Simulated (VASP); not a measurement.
Computed with LDA (Ceperley-Alder, Perdew-Zunger) with spin-orbit coupling, VASP's LDA PAW potentials (set 64) (plane waves; VASP 6.6.1).

Input for VASP

File POSCAR:
```
Tl2Pd
1
    4.4442730000    -3.3992670000     0.0000000000
    4.4442730000     3.3992670000     0.0000000000
   -3.7512520000     0.0000000000     4.4463540000
Tl Pd
4 2
Direct
  0.4999900000   0.8321700000   0.1664400000
  0.5000100000   0.1678300000   0.8335600000
  0.1678300000   0.5000100000   0.3335600000
  0.8321700000   0.4999900000   0.6664400000
  0.0008000000   0.9992000000   0.2500000000
  0.9992000000   0.0008000000   0.7500000000
```

INCAR:
```
PREC  =  Accurate
LMAXMIX  =  4   # l cut-off of mixed one-centre charges
LNONCOLLINEAR  =  T
ISIF  =  2   # forces and stress, cell fixed
LORBIT  =  11
ALGO  =  Normal   # blocked Davidson
LCHARG  =  F
LREAL  =  F
LSORBIT  =  T
LASPH  =  T   # aspherical one-centre terms
GGA_COMPAT  =  F
SIGMA  =  0.136   # width (eV)
ISMEAR  =  0   # Gaussian
LWAVE  =  F
EDIFF  =  1E-6   # SCF stop (eV)
ENCUT  =  300   # plane-wave cut-off (eV)
MAGMOM  =  18*0.0
NELM  =  100
SYSTEM  =  Tl2Pd
```

KPOINTS:
```
Automatic mesh
0
gamma
 3 3 4
```

POTCAR, in this order: Tl_d Pd (LDA.64 set). Program: vasp_ncl.

### Question
What will the output report for the number of irreducible k-points (NKPTS), largest plane-wave count, number of space-group operations, FFT grid (NGX, NGY, NGZ)?

### Answer

The number of irreducible k-points (NKPTS) comes out as 14, the largest plane-wave count is 3196 and the number of space-group operations comes out as 4. The FFT grid (NGX, NGY, NGZ) is 32 × 32 × 36.

The structure comes from a computed database's Tl2Pd entry; how it stands against other phases isn't given here. The cell was not relaxed at this level. The k-mesh is coarse (spacing up to 0.44 per Å, 2π included), so the numbers may not be converged in it. The run is one of a series of settings (GGA_COMPAT = .FALSE., LNONCOLLINEAR = .TRUE., LSORBIT = .TRUE., MAGMOM = 0.0 0.0 0.0 0.0 0.0 0.0 0.0 0.0 0.0 0.0 0.0 0.0 0.0 0.0 0.0 0.0 0.0 0.0, program vasp_ncl against the base run), some of them coarse on purpose.
